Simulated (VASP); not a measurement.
A convergence study with VASP on Tm (hcp): one setting is varied, all else stays as given below, so the limit is that of these other settings. Each run relaxes cell and ions; the cell shown is the tightest run's result. The basis is that of the starting cell, so low cut-offs carry a Pulay error.

```xyz
2
Lattice="1.7808 -3.0844 0.0000 1.7808 3.0844 0.0000 0.0000 0.0000 5.5086" Properties=species:S:1:pos:R:3 pbc="T T T"
Tm     1.7808     1.0281     1.3772
Tm     1.7808    -1.0281     4.1315
```

The numbers are results of PBE GGA, VASP's PBE PAW potentials (set 64) (plane waves; VASP), not measurements. The tightest run used: 700 eV cut-off, 10×10×6 Γ-centred mesh, first-order Methfessel-Paxton smearing of 0.10 eV, potentials Tm_3.

The 4f electrons are frozen in the core of the lanthanide potential, so the 4f levels and their magnetism are missing.

The reference is ENCUT = 700, which took about 90 core-seconds. Times come from single runs on busy shared machines, so they are rough: good to a factor of about 2.

**Question.** Of the settings ENCUT = 150; ENCUT = 200; ENCUT = 250; ENCUT = 300; ENCUT = 350; ENCUT = 400; ENCUT = 450; ENCUT = 500; ENCUT = 550; ENCUT = 600; ENCUT = 650; ENCUT = 700, which is the lowest that keeps the difference from the reference in relaxed volume (Å³/atom) within 0.1 from there on, and what does it cost?

**Answer.** ENCUT = 250; its cost over the reference is about 1/2.
```csv
setting,absolute difference in relaxed volume (Å³/atom),cost over the reference
ENCUT = 150,0.452,about 1/4
ENCUT = 200,0.133,about 1/3
ENCUT = 250,0.020,about 1/2
ENCUT = 300,0.008,within a factor of 2
ENCUT = 350,0.005,within a factor of 2
ENCUT = 400,0.004,within a factor of 2
ENCUT = 450,0.004,within a factor of 2
ENCUT = 500,0.000,within a factor of 2
ENCUT = 550,0.011,within a factor of 2
ENCUT = 600,0.011,within a factor of 2
ENCUT = 650,0.000,within a factor of 2
ENCUT = 700,0.000,reference
```

Left out are rungs that failed or repeat a setting and relaxations that didn't move; long series are thinned to 24 rows.

The compound is Tm in the hcp structure.
